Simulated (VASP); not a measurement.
Here is the system:

```yaml
crystal:
  lattice:
    - [4.67156, 0.00000, 0.00000]
    - [-2.33578, 4.04569, 0.00000]
    - [0.00000, 0.00000, 7.64051]
  atoms:
    - { symbol: Cd, position: [0.33333, 0.66667, 0.00001] }
    - { symbol: Cd, position: [0.66667, 0.33333, 0.50001] }
    - { symbol: Te, position: [0.33333, 0.66667, 0.37499] }
    - { symbol: Te, position: [0.66667, 0.33333, 0.87499] }
```

Method: PBE GGA, VASP's PBE PAW potentials (set 64) (plane waves; VASP). Run with 400 eV cut-off, Gaussian smearing of 0.050 eV, potentials Cd Te.

Unless said otherwise, spin-orbit coupling is left out, though it shifts the bands of the heavy elements here.

Give the energies of bands 13 to 21 at the high-symmetry points, in eV from the valence-band maximum.

```
band      Γ      M      K      A      L      H
----  -----  -----  -----  -----  -----  -----
13    -4.11  -4.08  -3.74  -2.60  -4.06  -4.00
14    -0.72  -3.55  -3.74  -2.60  -4.06  -4.00
15    -0.72  -2.45  -2.74  -0.38  -1.28  -2.24
16    -0.05  -1.68  -1.76  -0.38  -1.28  -2.24
17     0.00  -1.27  -1.76  -0.38  -1.24  -1.04
18     0.00  -0.70  -1.59  -0.38  -1.24  -1.04
19     0.63   2.47   3.49   1.93   2.25   2.86
20     1.58   2.59   3.97   1.93   2.25   2.86
21     4.56   4.14   3.97   4.99   3.87   5.08
```

The gap is direct, 0.63 eV, from the valence maximum at Γ to the conduction minimum at Γ.

The structure was generated: CdTe was put into the wurtzite type (P6_3mc), which need not be its known phase. It was relaxed first.
